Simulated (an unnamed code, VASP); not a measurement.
# AgHgBr3 in two plane-wave programs

Aim: how closely do two programs agree when they are given the same cell, functional and k mesh? The cell is invented: As first built, before any earlier steps moved the atoms: it takes the CsHgBr3 structure with some of its atoms replaced by other elements, volume scaled by an estimate. It may not be a known or stable phase. The cell is taken from a series of runs on this material, whose earlier steps may have relaxed or scaled it; both programs get it as it stands.

Calculated with the unnamed code; plane waves, with VASP 6.6.1 beside it; zone-centre phonons at PBEsol with D3(BJ).

## 1. Set-up

Symmetry: Pm-3m, No. 221, cubic system. The conventional cell has a = 5.362 Å, b = 5.362 Å, c = 5.362 Å, α = 90.00°, β = 90.00°, γ = 90.00°. Nearest to Hg lie 6 Br at 2.68 Å. Ag has 12 Br at 3.79 Å nearest. Br has 2 Hg at 2.68 Å nearest. As first built, before any earlier steps moved the atoms: sites of the CsHgBr3 structure (space group 221) filled with other elements, volume scaled by an estimate. Farther neighbours and most contacts between anions are not listed.

## 2. VASP: zone-centre phonons, PBEsol with D3(BJ)

Second derivatives magnify differences that forces hide, and they need a tight electronic threshold.

Lines of VASP's logs that name or quote its potential files are left out.

Contents of INCAR:

```
SYSTEM = AgHgBr3
PREC = Accurate
ENCUT = 400
EDIFF = 1E-08
NELM = 100
ISMEAR = 1
SIGMA = 0.2
LREAL = .FALSE.
ALGO = Normal
GGA = PS
IVDW = 12
NBANDS = 28
LASPH = .TRUE.
LORBIT = 11
LWAVE = .FALSE.
LCHARG = .FALSE.
KPAR = 2
ISIF = 2
IBRION = 6
NFREE = 2
POTIM = 0.015
NSW = 1
```

Contents of POSCAR:

```
AgHgBr3
1.0
    5.3618733194      0.0000000000      0.0000000000
    0.0000000000      5.3618733194      0.0000000000
    0.0000000000      0.0000000000      5.3618733194
Hg Ag Br
1 1 3
Direct
    0.5000000000      0.5000000000      0.5000000000
    0.0000000000      0.0000000000      0.0000000000
    0.0000000000      0.5000000000      0.5000000000
    0.5000000000      0.0000000000      0.5000000000
    0.5000000000      0.5000000000      0.0000000000
```

Contents of KPOINTS:

```
Automatic mesh
0
Gamma
6 6 6
0 0 0
```

The projector-augmented-wave data sets are Hg, Ag and Br (PBE family, release 64).

Command:

```sh
> mpirun -np 2 vasp_std
```

Numbers of over 12 decimals in the logs are rounded to 6 here.

The log of the run:

```text
[banner, memory and clock lines left out]
running    2 mpi-ranks, on    1 nodes
 distrk:  each k-point on    1 cores,    2 groups
 distr:  one band on    1 cores,    1 groups

 POSCAR found type information on POSCAR HgAgBr
 POSCAR found :  3 types and       5 ions
|                                                                             |
|               ----> ADVICE to this user running VASP <----                  |
|                                                                             |
|     You enforced a specific xc type in the INCAR file but a different       |
|     [... a line on the potential file left out ...]
|     I HOPE YOU KNOW WHAT YOU ARE DOING!                                     |
|                                                                             |

 LDA part: xc-table for (Slater+PW92), standard interpolation
 POSCAR, INCAR and KPOINTS ok, starting setup
 FFT: planning ... GRIDC
 FFT: planning ... GRID_SOFT
 FFT: planning ... GRID
 WAVECAR not read
 entering main loop
       N       E                     dE             d eps       ncg     rms          rms(c)
DAV:   1     0.267442228472E+03    0.26744E+03   -0.17204E+04  1128   0.111E+03
DAV:   2     0.814669436424E+01   -0.25930E+03   -0.25161E+03  1408   0.267E+02
DAV:   3    -0.990061492253E+01   -0.18047E+02   -0.17908E+02  1312   0.692E+01
DAV:   4    -0.101176753405E+02   -0.21706E+00   -0.21683E+00  1332   0.819E+00
DAV:   5    -0.101198437137E+02   -0.21684E-02   -0.21682E-02  1292   0.825E-01    0.124E+01
DAV:   6    -0.917059165836E+01    0.94925E+00   -0.15635E+00  1300   0.160E+01    0.907E+00
DAV:   7    -0.909939930359E+01    0.71192E-01   -0.12412E+00  1220   0.714E+00    0.335E+00
DAV:   8    -0.908317537718E+01    0.16224E-01   -0.25027E-01  1228   0.471E+00    0.637E-01
DAV:   9    -0.907986372397E+01    0.33117E-02   -0.25835E-02  1264   0.180E+00    0.241E-01
DAV:  10    -0.908010580842E+01   -0.24208E-03   -0.27132E-03  1240   0.315E-01    0.927E-02
DAV:  11    -0.908027565512E+01   -0.16985E-03   -0.19833E-03  1316   0.411E-01    0.882E-02
DAV:  12    -0.908013611104E+01    0.13954E-03   -0.58600E-04  1280   0.214E-01    0.269E-02
DAV:  13    -0.908013848440E+01   -0.23734E-05   -0.37025E-05  1212   0.359E-02    0.947E-03
DAV:  14    -0.908013795999E+01    0.52441E-06   -0.25443E-06  1284   0.154E-02    0.441E-03
DAV:  15    -0.908013811567E+01   -0.15568E-06   -0.41600E-07  1224   0.560E-03    0.186E-03
DAV:  16    -0.908013813426E+01   -0.18584E-07   -0.89984E-08  1204   0.288E-03    0.143E-03
DAV:  17    -0.908013813596E+01   -0.16998E-08   -0.13240E-08   712   0.978E-04
   1 F= -.10303498E+02 E0= -.10302158E+02  d E =-.402004E-02
[... from here on, the cycles between the ionic steps are left out ...]
   2 F= -.10302871E+02 E0= -.10301525E+02  d E =-.403685E-02
   3 F= -.10302871E+02 E0= -.10301525E+02  d E =-.403682E-02
   4 F= -.10303609E+02 E0= -.10302268E+02  d E =-.402193E-02
   5 F= -.10303609E+02 E0= -.10302268E+02  d E =-.402192E-02
   6 F= -.10302473E+02 E0= -.10301130E+02  d E =-.402929E-02
   7 F= -.10302473E+02 E0= -.10301130E+02  d E =-.402920E-02
   8 F= -.10303556E+02 E0= -.10302214E+02  d E =-.402729E-02
 Finite differences progress:
  Degree of freedom:   4/  4
  Displacement:        1/  2
  Total:               7/  8
 bond charge predicted
       N       E                     dE             d eps       ncg     rms          rms(c)
DAV:   1    -0.907812478705E+01    0.20910E-02   -0.86198E-01  3596   0.341E+00    0.169E-01
DAV:   2    -0.908025677840E+01   -0.21320E-02   -0.22505E-02  4004   0.601E-01    0.850E-02
DAV:   3    -0.908023696674E+01    0.19812E-04   -0.17097E-04  4128   0.592E-02    0.597E-02
DAV:   4    -0.908021537610E+01    0.21591E-04   -0.14794E-04  4112   0.475E-02    0.169E-02
DAV:   5    -0.908021657434E+01   -0.11982E-05   -0.15119E-05  3852   0.145E-02    0.898E-03
DAV:   6    -0.908021582030E+01    0.75404E-06   -0.16578E-06  4040   0.588E-03    0.572E-03
DAV:   7    -0.908021576919E+01    0.51111E-07   -0.23514E-06  3856   0.598E-03    0.571E-03
DAV:   8    -0.908021576517E+01    0.40204E-08   -0.27360E-07  3864   0.209E-03    0.375E-03
DAV:   9    -0.908021576147E+01    0.37016E-08   -0.23331E-08  3536   0.638E-04
   9 F= -.10303556E+02 E0= -.10302214E+02  d E =-.402733E-02
 Finite differences progress:
  Degree of freedom:   4/  4
  Displacement:        2/  2
  Total:               8/  8
```

OUTCAR, selected parts (step 2):

```text
ion  position               nearest neighbor table
   1  0.500  0.500  0.500-   3 2.68   4 2.68   5 2.68   5 2.68   4 2.68   3 2.68
   2  0.000  0.000  0.000-
   3  0.000  0.500  0.500-   1 2.68   1 2.68
   4  0.500  0.000  0.500-   1 2.68   1 2.68
   5  0.500  0.500  0.000-   1 2.68   1 2.68

  LATTYP: Found a simple cubic cell.
 ALAT       =     5.3618733194

 Subroutine GETGRP returns: Found 48 space group operations
 (whereof 48 operations were pure point group operations)

The static configuration has the point symmetry O_h .

 Found     20 irreducible k-points:

   k-points           NKPTS =     20   k-points in BZ     NKDIM =     20   number of bands    NBANDS=     28

   dimension x,y,z NGX =    36 NGY =   36 NGZ =   36
   dimension x,y,z NGXF=    72 NGYF=   72 NGZF=   72

   ENCUT  =  400.0 eV  29.40 Ry    5.42 a.u.   8.74  8.74  8.74*2*pi/ulx,y,z

   NELECT =      44.0000    total number of electrons

 k-points in reciprocal lattice and weights: Automatic mesh
   0.00000000  0.00000000  0.00000000       0.005
   0.16666667  0.00000000  0.00000000       0.028
   0.33333333  0.00000000  0.00000000       0.028
   0.50000000  0.00000000  0.00000000       0.014
   0.16666667  0.16666667  0.00000000       0.056
   0.33333333  0.16666667  0.00000000       0.111
   0.50000000  0.16666667  0.00000000       0.056
   0.33333333  0.33333333  0.00000000       0.056
   0.50000000  0.33333333  0.00000000       0.056
[...]
0.50000000  0.50000000  0.33333333       0.028
   0.50000000  0.50000000  0.50000000       0.005

 Edisp (eV)   -1.22334

 average (electrostatic) potential at core
       1 -41.6064       2 -76.7763       3 -64.0731       4 -64.0730       5 -64.0731

 E-fermi :   1.0397

 k-point     1 :       0.0000    0.0000    0.0000
  band No.  band energies     occupation
    ...
     20      -0.5081      2.00000
     21      -0.5057      2.00000
     22      -0.5054      2.00000
     23      -0.4407      2.00000
     24       1.0532      0.88654
     25       7.5682      0.00000
     26       7.5694      0.00000
     27       7.9317      0.00000
     28       7.9319      0.00000

 k-point     2 :       0.1667    0.0000    0.0000
  band No.  band energies     occupation
    ...
     19      -0.6476      2.00000
     20      -0.6443      2.00000
     21      -0.5096      2.00000
     22      -0.5096      2.00000
     23       0.6304      2.01370
     24       1.4994     -0.00544
     25       6.6245      0.00000
     26       7.4790      0.00000
     27       7.4801      0.00000
     28       7.8882      0.00000

 k-point     3 :       0.3333    0.0000    0.0000
  band No.  band energies     occupation
    ...
     18      -0.7171      2.00000
     19      -0.7147      2.00000
     20      -0.6616      2.00000
     21      -0.4603      2.00000
     22      -0.4603      2.00000
     23       1.9199     -0.00000
     24       2.6672     -0.00000
     25       5.4494      0.00000
     26       7.0065      0.00000
     27       7.0069      0.00000
    ...

 Edisp (eV)   -1.22334

  Total      -0.11873    -0.11815    -0.11885     0.00000     0.00000     0.00000
  in kB      -1.23404    -1.22795    -1.23529     0.00000     0.00000     0.00000
[...]
POSITION                                       TOTAL-FORCE (eV/Angst)
 -----------------------------------------------------------------------------------
      2.68094      2.68094      2.68094         0.000000      0.010054      0.000000
      0.00000      0.00000      0.00000         0.000000      0.009182      0.000000
      0.00000      2.66594      2.68094         0.000000     -0.007733      0.000000
      2.68094      0.00000      2.68094         0.000000     -0.017234      0.000000
      2.68094      2.68094      0.00000         0.000000      0.005731      0.000000
 -----------------------------------------------------------------------------------
    total drift:                                0.000004      0.000110     -0.000001

  FREE ENERGIE OF THE ION-ELECTRON SYSTEM (eV)
  ---------------------------------------------------
  free  energy   TOTEN  =       -10.3035564250 eV

  energy  without entropy=      -10.2995290932  energy(sigma->0) =      -10.30221398

 Eigenvectors and eigenvalues of the dynamical matrix
 ----------------------------------------------------

   1 f  =    5.908089 THz    37.121621 2PiTHz  197.072651 cm-1    24.433884 meV
             X         Y         Z           dx          dy          dz
      2.680937  2.680937  2.680937    -0.010494   -0.424007    0.000000
      0.000000  0.000000  0.000000    -0.000261   -0.010564   -0.000000
      0.000000  2.680937  2.680937     0.022102   -0.104832    0.000000
      2.680937  0.000000  2.680937    -0.002595    0.893037    0.000000
      2.680937  2.680937  0.000000    -0.002595   -0.104832    0.000000

   2 f  =    5.908089 THz    37.121621 2PiTHz  197.072651 cm-1    24.433884 meV
             X         Y         Z           dx          dy          dz
      2.680937  2.680937  2.680937    -0.424007    0.010494   -0.000000
      0.000000  0.000000  0.000000    -0.010564    0.000261    0.000000
      0.000000  2.680937  2.680937     0.893037    0.002595   -0.000000
      2.680937  0.000000  2.680937    -0.104832   -0.022102    0.000000
      2.680937  2.680937  0.000000    -0.104832    0.002595   -0.000000

   3 f  =    5.908089 THz    37.121621 2PiTHz  197.072651 cm-1    24.433884 meV
             X         Y         Z           dx          dy          dz
      2.680937  2.680937  2.680937     0.000000    0.000000   -0.424136
      0.000000  0.000000  0.000000     0.000000    0.000000   -0.010567
      0.000000  2.680937  2.680937    -0.000000    0.000000   -0.104864
      2.680937  0.000000  2.680937     0.000000   -0.000000   -0.104864
      2.680937  2.680937  0.000000     0.000000    0.000000    0.893311

   4 f  =    1.058516 THz     6.650855 2PiTHz   35.308307 cm-1     4.377670 meV
             X         Y         Z           dx          dy          dz
      2.680937  2.680937  2.680937     0.644981   -0.155160   -0.120122
      0.000000  0.000000  0.000000    -0.412473    0.099226    0.076820
      0.000000  2.680937  2.680937     0.212910    0.090623    0.070159
      2.680937  0.000000  2.680937    -0.376709   -0.051219    0.070159
      2.680937  2.680937  0.000000    -0.376709    0.090623   -0.039653

   5 f  =    1.058516 THz     6.650855 2PiTHz   35.308307 cm-1     4.377670 meV
             X         Y         Z           dx          dy          dz
      2.680937  2.680937  2.680937    -0.157662   -0.655475    0.000119
      0.000000  0.000000  0.000000     0.100827    0.419184   -0.000076
      0.000000  2.680937  2.680937    -0.052045    0.382837   -0.000069
      2.680937  0.000000  2.680937     0.092084   -0.216374   -0.000069
      2.680937  2.680937  0.000000     0.092084    0.382837    0.000039

   6 f  =    1.058516 THz     6.650855 2PiTHz   35.308307 cm-1     4.377670 meV
             X         Y         Z           dx          dy          dz
      2.680937  2.680937  2.680937    -0.116819    0.027978   -0.663382
      0.000000  0.000000  0.000000     0.074707   -0.017893    0.424240
      0.000000  2.680937  2.680937    -0.038562   -0.016341    0.387456
      2.680937  0.000000  2.680937     0.068229    0.009236    0.387456
      2.680937  2.680937  0.000000     0.068229   -0.016341   -0.218984

   7 f  =    0.006680 THz     0.041972 2PiTHz    0.222821 cm-1     0.027626 meV
             X         Y         Z           dx          dy          dz
      2.680937  2.680937  2.680937    -0.405277    0.448224    0.004457
      0.000000  0.000000  0.000000    -0.299568    0.331314    0.003295
      0.000000  2.680937  2.680937    -0.255894    0.282306    0.002807
      2.680937  0.000000  2.680937    -0.255256    0.283011    0.002807
      2.680937  2.680937  0.000000    -0.255256    0.282306    0.002814

   8 f  =    0.006680 THz     0.041972 2PiTHz    0.222821 cm-1     0.027626 meV
             X         Y         Z           dx          dy          dz
      2.680937  2.680937  2.680937     0.369122    0.337130   -0.339508
      0.000000  0.000000  0.000000     0.272844    0.249196   -0.250954
      0.000000  2.680937  2.680937     0.233066    0.212335   -0.213833
      2.680937  0.000000  2.680937     0.232485    0.212866   -0.213833
      2.680937  2.680937  0.000000     0.232485    0.212335   -0.214367

   9 f  =    0.006680 THz     0.041972 2PiTHz    0.222821 cm-1     0.027626 meV
             X         Y         Z           dx          dy          dz
      2.680937  2.680937  2.680937    -0.254310   -0.224972   -0.499888
      0.000000  0.000000  0.000000    -0.187978   -0.166292   -0.369502
      0.000000  2.680937  2.680937    -0.160573   -0.141694   -0.314846
      2.680937  0.000000  2.680937    -0.160173   -0.142048   -0.314846
      2.680937  2.680937  0.000000    -0.160173   -0.141694   -0.315632

  10 f/i=    1.656655 THz    10.409072 2PiTHz   55.260069 cm-1     6.851372 meV
             X         Y         Z           dx          dy          dz
      2.680937  2.680937  2.680937    -0.000000    0.000000   -0.000000
      0.000000  0.000000  0.000000    -0.000000    0.000000    0.000000
      0.000000  2.680937  2.680937    -0.000000   -0.533214    0.228737
      2.680937  0.000000  2.680937     0.404181    0.000000   -0.228737
      2.680937  2.680937  0.000000    -0.404181    0.533214   -0.000000

  11 f/i=    1.656655 THz    10.409072 2PiTHz   55.260069 cm-1     6.851372 meV
             X         Y         Z           dx          dy          dz
      2.680937  2.680937  2.680937    -0.000000   -0.000000   -0.000000
      0.000000  0.000000  0.000000    -0.000000    0.000000    0.000000
      0.000000  2.680937  2.680937     0.000000   -0.163874    0.483140
      2.680937  0.000000  2.680937    -0.489613   -0.000000   -0.483140
      2.680937  2.680937  0.000000     0.489613    0.163874    0.000000

  12 f/i=    1.656655 THz    10.409072 2PiTHz   55.260069 cm-1     6.851372 meV
             X         Y         Z           dx          dy          dz
      2.680937  2.680937  2.680937    -0.000000    0.000000    0.000000
      0.000000  0.000000  0.000000    -0.000000    0.000000    0.000000
      0.000000  2.680937  2.680937     0.000000    0.434543    0.462877
      2.680937  0.000000  2.680937     0.311316   -0.000000   -0.462877
      2.680937  2.680937  0.000000    -0.311316   -0.434543   -0.000000

  13 f/i=    2.006213 THz    12.605408 2PiTHz   66.920060 cm-1     8.297026 meV
             X         Y         Z           dx          dy          dz
      2.680937  2.680937  2.680937     0.019722    0.006399   -0.000098
      0.000000  0.000000  0.000000     0.745617    0.241925   -0.003700
      0.000000  2.680937  2.680937    -0.078925   -0.134205    0.002052
      2.680937  0.000000  2.680937    -0.413623   -0.025608    0.002052
      2.680937  2.680937  0.000000    -0.413623   -0.134205    0.000392

  14 f/i=    2.006213 THz    12.605408 2PiTHz   66.920060 cm-1     8.297026 meV
             X         Y         Z           dx          dy          dz
      2.680937  2.680937  2.680937    -0.006399    0.019722    0.000014
      0.000000  0.000000  0.000000    -0.241925    0.745626    0.000548
      0.000000  2.680937  2.680937     0.025608   -0.413628   -0.000304
      2.680937  0.000000  2.680937     0.134205   -0.078926   -0.000304
      2.680937  2.680937  0.000000     0.134205   -0.413628   -0.000058

  15 f/i=    2.006213 THz    12.605408 2PiTHz   66.920060 cm-1     8.297026 meV
             X         Y         Z           dx          dy          dz
      2.680937  2.680937  2.680937     0.000098    0.000016    0.020734
      0.000000  0.000000  0.000000     0.003688    0.000621    0.783883
      0.000000  2.680937  2.680937    -0.000390   -0.000345   -0.434850
      2.680937  0.000000  2.680937    -0.002046   -0.000066   -0.434850
      2.680937  2.680937  0.000000    -0.002046   -0.000345   -0.082976

 ELASTIC MODULI CONTR FROM IONIC RELAXATION (kBar)
 Direction    XX          YY          ZZ          XY          YZ          ZX
 --------------------------------------------------------------------------------
 XX           0.0000      0.0000      0.0000      0.0000      0.0000      0.0000
 YY           0.0000      0.0000      0.0000      0.0000      0.0000      0.0000
 ZZ           0.0000      0.0000      0.0000      0.0000      0.0000      0.0000
 XY           0.0000      0.0000      0.0000      0.0000      0.0000      0.0000
 YZ           0.0000      0.0000      0.0000      0.0000      0.0000      0.0000
 ZX           0.0000      0.0000      0.0000      0.0000      0.0000      0.0000
 --------------------------------------------------------------------------------

 total charge
# of ion       s       p       d       tot
------------------------------------------
    1        0.663   0.372   9.424  10.460
    2        0.093   0.027   9.402   9.522
    3        1.615   3.181   0.020   4.816
    4        1.615   3.181   0.020   4.816
    5        1.615   3.181   0.020   4.816
--------------------------------------------------
tot          5.600   9.944  18.886  34.430

[... 3 further parts left out ...]
```

CONTCAR:

```
AgHgBr3
   1.00000000000000
     5.3618733193999999    0.0000000000000000    0.0000000000000000
     0.0000000000000000    5.3618733193999999    0.0000000000000000
     0.0000000000000000    0.0000000000000000    5.3618733193999999
  Hg              Ag              Br
     1     1     3
Direct
     0.5000000000000000    0.5000000000000000    0.5000000000000000
     0.0000000000000000    0.0000000000000000    0.0000000000000000
     0.0000000000000000    0.4972024702736396    0.5000000000000000
     0.5000000000000000    0.0000000000000000    0.5000000000000000
     0.5000000000000000    0.5000000000000000    0.0000000000000000
```

The last energy, forces, stress and levels in OUTCAR belong to the last displaced cell, not to the cell of POSCAR.

(Part 1 of 2 ends here.)

[Lines on the potential files, build, host, timing and source positions are cut from VASP's logs without a mark.]

[Logs are printed without paths, hosts, clocks, repeated set-up lines and the standing remarks that a program may print on its own settings, such as how far it seeks lower states.]

[Hosts, paths, dates, database ids (printed as entryN), source tags and the programs' standing remarks are cut or masked in the printed files.]
